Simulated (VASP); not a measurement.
VASP input:

### INCAR
```
SYSTEM  =  HfN
PREC  =  Accurate; ENCUT  =  600; LREAL  =  .False.
LASPH  =  .True.
EDIFF  =  1E-7; NELM  =  100; ALGO  =  Normal
LMAXMIX  =  6
ISMEAR  =  1; SIGMA  =  0.1
GGA  =  PE
ISIF  =  2
LWAVE  =  .False.; LCHARG  =  .False.
```

**POSCAR**
```
HfN
2.2671670
  0.0000000000   1.0000001046   1.0000001046
  1.0000001046   0.0000000000   1.0000001046
  1.0000001046   1.0000001046   0.0000000000
Hf N
1 1
Cart
  0.0000000000   0.0000000000   0.0000000000
  0.9669191713   1.0000001046   1.0000001046
```

**KPOINTS**
```
Automatic mesh
0
Gamma
14 14 14
0 0 0
```

POTCAR, in this order: Hf_pv N (PBE.64 set). Program: vasp_std.

Task: Write an equivalent input for the unnamed code.

Result: One equivalent input (not run):
Unnamed-code input:
```yaml
crystal:
  lattice:
    - [0.0000000, 2.2671672, 2.2671672]
    - [2.2671672, 0.0000000, 2.2671672]
    - [2.2671672, 2.2671672, 0.0000000]
  atoms:
    - { symbol: Hf, position: [0.0000000, 0.0000000, 0.0000000] }
    - { symbol: N, position: [0.5165405, 0.4834595, 0.4834595] }
kpoints:
  mp_grid: { grid: [14, 14, 14] }
hamiltonian:
  xc: pbe
  pseudopotentials: { kind: paw }
scf:
  occupations: { method: methfessel_paxton, width: 0.1 }
  max_iter: 100
output: { forces: true, stress: true, eigenvalues: true }
```
The two are equivalent in intent, not identical: each code has its own PAW files, so the cut-off isn't converted (ENCUT is set for VASP's; basis.ecutwfc is left out, and the unnamed code then takes the one that its files recommend); the unnamed code stops its SCF on the density residual and VASP on the energy change (EDIFF).

The compound is HfN in the rock salt structure. This cell was strained or had an atom moved on purpose.
